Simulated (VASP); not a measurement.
Calculation: r2SCAN meta-GGA, VASP's PBE PAW potentials (set 64) (plane waves; VASP).

The input files of a VASP run:

File POSCAR:
```
Na
1.0
 -2.1183030581   2.1183030581   2.1183030581
  2.1183030581  -2.1183030581   2.1183030581
  2.1183030581   2.1183030581  -2.1183030581
Na
1
Cart
  0.0000000000   0.0000000000   0.0000000000
```

File KPOINTS:
```
Automatic
0
gamma
  14 14 14
```

INCAR:
```
! general
SYSTEM   =  Na
PREC     =  Normal
ENCUT    =  400   ! plane-wave cut-off (eV)
LREAL    =  .FALSE.   ! projection in real space or not
LASPH    =  .TRUE.   ! aspherical one-centre terms

! electronic loop
EDIFF    =  1E-5   ! SCF stop (eV)
NELM     =  100
NELMIN   =  4
ALGO     =  Normal
LMIXTAU  =  .TRUE.

! smearing
ISMEAR   =  1
SIGMA    =  0.1   ! width (eV)

! functional
METAGGA  =  R2SCAN

! ions
IBRION   =  2   ! conjugate gradients
NSW      =  20
ISIF     =  2
EDIFFG   =  -0.03   ! ionic stop

! output
LWAVE    =  .FALSE.
LCHARG   =  .FALSE.
```

POTCAR, in this order: Na_pv (PBE.64 set). Program: vasp_std.

The resulting files:

File OUTCAR:
```
 ion  position               nearest neighbor table
   1  0.000  0.000  0.000-
  LATTYP: Found a body centered cubic cell.
 ALAT       =     4.2366061162
 Subroutine PRICEL returns:
 Original cell was already a primitive cell.
 Subroutine GETGRP returns: Found 48 space group operations
The static configuration has the point symmetry O_h .
The dynamic configuration has the point symmetry O_h .
 Subroutine INISYM returns: Found 48 space group operations
 Subroutine IBZKPT returns following result:
 Found    104 irreducible k-points:

 Following reciprocal coordinates:
            Coordinates               Weight
  0.000000  0.000000  0.000000      1.000000
  0.071429  0.000000  0.000000     12.000000
  0.142857  0.000000  0.000000     12.000000
  0.214286  0.000000  0.000000     12.000000
  0.285714  0.000000  0.000000     12.000000
  0.357143  0.000000  0.000000     12.000000
  0.428571  0.000000  0.000000     12.000000
  0.500000  0.000000  0.000000      6.000000
  0.071429  0.071429  0.000000     24.000000
  0.142857  0.071429  0.000000     48.000000
  0.214286  0.071429  0.000000     48.000000
  0.285714  0.071429 -0.000000     48.000000
  0.357143  0.071429  0.000000     48.000000
  0.428571  0.071429  0.000000     48.000000
  0.142857  0.142857  0.000000     24.000000
  0.214286  0.142857 -0.000000     48.000000
  0.285714  0.142857  0.000000     48.000000
  0.357143  0.142857  0.000000     48.000000
  0.428571  0.142857  0.000000     24.000000
  0.214286  0.214286  0.000000     24.000000
  0.285714  0.214286 -0.000000     48.000000
  0.357143  0.214286  0.000000     48.000000
  0.285714  0.285714  0.000000     24.000000
  0.357143  0.285714  0.000000     24.000000
  0.071429  0.071429  0.071429      8.000000
  0.142857  0.071429  0.071429     24.000000
  0.214286  0.071429  0.071429     24.000000
  0.285714  0.071429  0.071429     24.000000
  0.357143  0.071429  0.071429     24.000000
  0.428571  0.071429  0.071429     12.000000
 -0.071429  0.071429  0.071429      6.000000
  0.142857  0.142857  0.071429     24.000000
  0.214286  0.142857  0.071429     48.000000
  0.285714  0.142857  0.071429     48.000000
  0.357143  0.142857  0.071429     48.000000
 -0.142857  0.142857  0.071429     24.000000
  0.214286  0.214286  0.071429     24.000000
  0.285714  0.214286  0.071429     48.000000
  0.357143  0.214286  0.071429     24.000000
 -0.214286  0.214286  0.071429     24.000000
   k-points           NKPTS =    104   k-points in BZ     NKDIM =    104   number of bands    NBANDS=      7
   number of dos      NEDOS =    301   number of ions     NIONS =      1
   total plane-waves  NPLWV =   5832
   dimension x,y,z NGX =    18 NGY =   18 NGZ =   18
   dimension x,y,z NGXF=    36 NGYF=   36 NGZF=   36
   ions per type =               1
   PREC   = normal    normal or accurate (medium, high low for compatibility)
   ISTART =      0    job   : 0-new  1-cont  2-samecut
   ICHARG =      2    charge: 1-file 2-atom 10-const
   ISPIN  =      1    spin polarized calculation?
   LNONCOLLINEAR =      F non collinear calculations
   LSORBIT =      F    spin-orbit coupling
   INIWAV =      1    electr: 0-lowe 1-rand  2-diag
   ENCUT  =  400.0 eV  29.40 Ry    5.42 a.u.   5.98  5.98  5.98*2*pi/ulx,y,z
   NELM   =    100;   NELMIN=  4; NELMDL= -5     # of ELM steps
   EDIFF  = 0.1E-04   stopping-criterion for ELM
   LREAL  =      F    real-space projection
   NLSPLINE    = F    spline interpolate recip. space projectors
   LMAXMIX     =    2 max onsite mixed and CHGCAR
   VOSKOWN=      0    Vosko Wilk Nusair interpolation
...
```

### OSZICAR
```
       N       E                     dE             d eps       ncg     rms          rms(c)
DAV:   1     0.155305993550E+02    0.15531E+02   -0.36990E+03  1484   0.701E+02
DAV:   2    -0.365413081124E+01   -0.19185E+02   -0.19180E+02  1505   0.137E+02
DAV:   3    -0.401718781687E+01   -0.36306E+00   -0.36306E+00  1946   0.267E+01
DAV:   4    -0.402107367984E+01   -0.38859E-02   -0.38859E-02  1813   0.234E+00
DAV:   5    -0.402112693554E+01   -0.53256E-04   -0.53256E-04  1855   0.225E-01    0.197E-01
DAV:   6    -0.339225687850E+01    0.62887E+00   -0.12624E-01  1456   0.726E+00    0.328E-01
DAV:   7    -0.352675166193E+01   -0.13449E+00   -0.12023E-01  1505   0.354E+00    0.260E-01
DAV:   8    -0.352818098029E+01   -0.14293E-02   -0.16492E-03  1680   0.447E-01    0.232E-01
DAV:   9    -0.357816687021E+01   -0.49986E-01   -0.32937E-02  1456   0.338E+00    0.114E-01
DAV:  10    -0.356725204481E+01    0.10915E-01   -0.42466E-03  1456   0.114E+00    0.483E-02
DAV:  11    -0.357827250551E+01   -0.11020E-01   -0.44952E-03  1484   0.114E+00    0.212E-02
DAV:  12    -0.355956898883E+01    0.18704E-01   -0.49041E-03  1456   0.914E-01    0.194E-02
DAV:  13    -0.355952177342E+01    0.47215E-04   -0.36239E-05  1897   0.868E-02    0.194E-02
DAV:  14    -0.355952756898E+01   -0.57956E-05   -0.38766E-06  1484   0.340E-02
   1 F= -.35595276E+01 E0= -.35592956E+01  d E =-.355953E+01
```

**OUTCAR**
```
------------------------ aborting loop because EDIFF is reached ----------------------------------------
  FORCE on cell =-STRESS in cart. coord.  units (eV):
  Direction    XX          YY          ZZ          XY          YZ          ZX
  --------------------------------------------------------------------------------------
  Total        0.0849397      0.0849397      0.0849397      0.0000000      0.0000000     -0.0000000
  in kB        3.5792914      3.5792914      3.5792914      0.0000000      0.0000000     -0.0000000
  external PRESSURE =       3.5792914 kB  Pullay stress =       0.0000000 kB
  volume of cell :       38.02
      direct lattice vectors                 reciprocal lattice vectors
    -2.118303058  2.118303058  2.118303058     0.000000000  0.236037992  0.236037992
     2.118303058 -2.118303058  2.118303058     0.236037992  0.000000000  0.236037992
     2.118303058  2.118303058 -2.118303058     0.236037992  0.236037992  0.000000000
 POSITION                                       TOTAL-FORCE (eV/Angst)
 -----------------------------------------------------------------------------------
      0.00000      0.00000      0.00000         0.000000     -0.000000      0.000000
 -----------------------------------------------------------------------------------
    total drift:                               -0.000000     -0.000000      0.000000
  FREE ENERGIE OF THE ION-ELECTRON SYSTEM (eV)
  ---------------------------------------------------
  free  energy   TOTEN  =        -3.5595275690 eV

  energy  without entropy=       -3.5588316065  energy(sigma->0) =       -3.55929558

 reached required accuracy - stopping structural energy minimisation
```
(Selected blocks of OUTCAR.)

The crystal is Na in the bcc structure. The cell was held fixed in this run (ISIF = 2), and the remaining pressure of 3.6 kB shows that it is not at zero stress with these settings. The ionic relaxation stops at once because symmetry makes the force on the single atom zero.
